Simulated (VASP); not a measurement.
Computed with PBE GGA, VASP's PBE PAW potentials (set 64) (plane waves; VASP).

VASP input:

**POSCAR**
```
TaC
1.0
  0.0000000000   2.2392783463   2.2392783463
  2.2392783463   0.0000000000   2.2392783463
  2.2392783463   2.2392783463   0.0000000000
Ta C
1 1
Direct
  0.0000000000   0.0000000000   0.0000000000
  0.5000000000   0.5000000000   0.5000000000
```

KPOINTS:
```
Automatic mesh
0
Gamma
 16 16 16
0 0 0
```

**INCAR**
```
SYSTEM = TaC
PREC = Normal
ENCUT = 450
EDIFF = 1E-5
NELM = 100
ALGO = Fast
LREAL = .FALSE.
LASPH = .TRUE.
ISMEAR = 1
SIGMA = 0.1
GGA = PE
LMAXMIX = 6
LWAVE = .FALSE.
LCHARG = .FALSE.
NELMIN = 4
IBRION = 2
ISIF = 2
NSW = 20
EDIFFG = -0.03
```

POTCAR, in this order: Ta_pv C (PBE.64 set). Program: vasp_std.

Unless said otherwise, spin-orbit coupling is left out, though it shifts the bands of the heavy elements here.

**Question.** Estimate the energy per atom (σ→0), band gap (on the k-mesh).

**Answer.** 
```yaml
energy per atom (σ→0): -1071.4 kJ/mol of atoms
band gap (on the k-mesh): none (metal, semimetal or under 0.01 eV)
```

**OSZICAR**
```
...
RMM:   7    -0.222347907190E+02   -0.10565E+00   -0.17459E+00  3374   0.915E+00    0.524E+00
RMM:   8    -0.222189969445E+02    0.15794E-01   -0.19260E-01  3277   0.318E+00    0.654E-01
RMM:   9    -0.222089725091E+02    0.10024E-01   -0.97692E-02  3271   0.190E+00    0.210E-01
RMM:  10    -0.222094614470E+02   -0.48894E-03   -0.11784E-02  3317   0.849E-01    0.147E-01
RMM:  11    -0.222093141424E+02    0.14730E-03   -0.21692E-03  3360   0.357E-01    0.422E-02
RMM:  12    -0.222093346986E+02   -0.20556E-04   -0.29529E-04  3301   0.151E-01    0.303E-02
RMM:  13    -0.222093393327E+02   -0.46341E-05   -0.84209E-05  2686   0.753E-02
   1 F= -.22209339E+02 E0= -.22209392E+02  d E =-.222093E+02
```

The compound is TaC in the rock salt structure. It was relaxed first. The electron count is odd and the run is not spin-polarised, which forces a metal.
